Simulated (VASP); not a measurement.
Here is the system:

```
NiSi2
1.0
    0.00000     2.72557     2.72557
    2.72557     0.00000     2.72557
    2.72557     2.72557     0.00000
Si Ni
2 1
Direct
  0.25000   0.25000   0.25000
  0.75000   0.75000   0.75000
  0.00000   0.00000   0.00000
```

All values below come from PBE GGA, VASP's PBE PAW potentials (set 64) (plane waves; VASP). Numerical set-up: 480 eV cut-off, 14×14×14 Γ-centred mesh, first-order Methfessel-Paxton smearing of 0.10 eV, potentials Si Ni.

Each row applies one change to this cell, which was relaxed at other settings and keeps the small stress of the first row; at a fixed cut-off the stress holds a Pulay part, so it need not integrate to ΔE exactly. Stress is in GPa, positive when the cell is compressed.

```json
[
 {"change": "none", "ΔE (meV/atom)": "0.0", "σxx": "-0.36", "σyy": "-0.36", "σzz": "-0.36", "largest shear component, with its sign (GPa)": "0.00", "largest force (eV/Å)": "0.000"},
 {"change": "isotropic strain of +0.5 %", "ΔE (meV/atom)": "1.8", "σxx": "-2.45", "σyy": "-2.45", "σzz": "-2.45", "largest shear component, with its sign (GPa)": "0.00", "largest force (eV/Å)": "0.000"},
 {"change": "isotropic strain of -0.5 %", "ΔE (meV/atom)": "1.0", "σxx": "1.87", "σyy": "1.87", "σzz": "1.87", "largest shear component, with its sign (GPa)": "0.00", "largest force (eV/Å)": "0.000"},
 {"change": "isotropic strain of +1.0 %", "ΔE (meV/atom)": "6.1", "σxx": "-4.42", "σyy": "-4.42", "σzz": "-4.42", "largest shear component, with its sign (GPa)": "0.00", "largest force (eV/Å)": "0.000"},
 {"change": "isotropic strain of -1.0 %", "ΔE (meV/atom)": "4.8", "σxx": "4.24", "σyy": "4.24", "σzz": "4.24", "largest shear component, with its sign (GPa)": "0.00", "largest force (eV/Å)": "0.000"},
 {"change": "isotropic strain of +1.5 %", "ΔE (meV/atom)": "13.0", "σxx": "-6.25", "σyy": "-6.25", "σzz": "-6.25", "largest shear component, with its sign (GPa)": "0.00", "largest force (eV/Å)": "0.000"},
 {"change": "isotropic strain of -1.5 %", "ΔE (meV/atom)": "11.6", "σxx": "6.79", "σyy": "6.79", "σzz": "6.79", "largest shear component, with its sign (GPa)": "0.00", "largest force (eV/Å)": "0.000"},
 {"change": "isotropic strain of +2.0 %", "ΔE (meV/atom)": "22.2", "σxx": "-7.94", "σyy": "-7.94", "σzz": "-7.94", "largest shear component, with its sign (GPa)": "0.00", "largest force (eV/Å)": "0.000"},
 {"change": "isotropic strain of -2.0 %", "ΔE (meV/atom)": "21.5", "σxx": "9.53", "σyy": "9.53", "σzz": "9.53", "largest shear component, with its sign (GPa)": "0.00", "largest force (eV/Å)": "0.000"},
 {"change": "isotropic strain of +2.5 %", "ΔE (meV/atom)": "33.7", "σxx": "-9.46", "σyy": "-9.46", "σzz": "-9.46", "largest shear component, with its sign (GPa)": "0.00", "largest force (eV/Å)": "0.000"},
 {"change": "isotropic strain of -2.5 %", "ΔE (meV/atom)": "34.8", "σxx": "12.45", "σyy": "12.45", "σzz": "12.45", "largest shear component, with its sign (GPa)": "0.00", "largest force (eV/Å)": "0.000"},
 {"change": "isotropic strain of +3.0 %", "ΔE (meV/atom)": "47.3", "σxx": "-10.82", "σyy": "-10.82", "σzz": "-10.82", "largest shear component, with its sign (GPa)": "0.00", "largest force (eV/Å)": "0.000"},
 {"change": "isotropic strain of -3.0 %", "ΔE (meV/atom)": "51.5", "σxx": "15.52", "σyy": "15.52", "σzz": "15.52", "largest shear component, with its sign (GPa)": "0.00", "largest force (eV/Å)": "0.000"}
]
```

Failed runs are left out, and for metals the shear rows, which the mesh's noise covers.

The compound is NiSi2 in the fluorite structure. The run is not spin-polarised, so no magnetic state was tried.
